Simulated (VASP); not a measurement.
ZnS (zinc blende): the PBEsol gap over mesh and path against the volume, with the cell scaled uniformly; PBEsol's own equilibrium is at 19.199 Å³/atom. VASP (PAW), 400 eV cut-off, 10×10×10 Γ-centred mesh, Gaussian smearing of 0.050 eV, potentials Zn S.  Fit the value as a straight line in ln V.

| V (Å³/atom) | PBEsol gap over mesh and path (eV) |
|---|---|
| 16.895 | 2.673 |
| 17.471 | 2.518 |
| 18.047 | 2.370 |
| 18.623 | 2.229 |
| 19.199 | 2.094 |
| 19.775 | 1.966 |

Fit the rows as the text says and predict the value at 20.351.

The slope against ln V is -4.49 eV, the volume deformation potential of this gap. The line misses the rows by up to 0.004 and gives 1.833 at 20.351. The run gave 1.844, +0.011 from the line.

Left out are failed runs and those whose mesh is unfit for this quantity.

The compound is ZnS in the zinc blende structure.
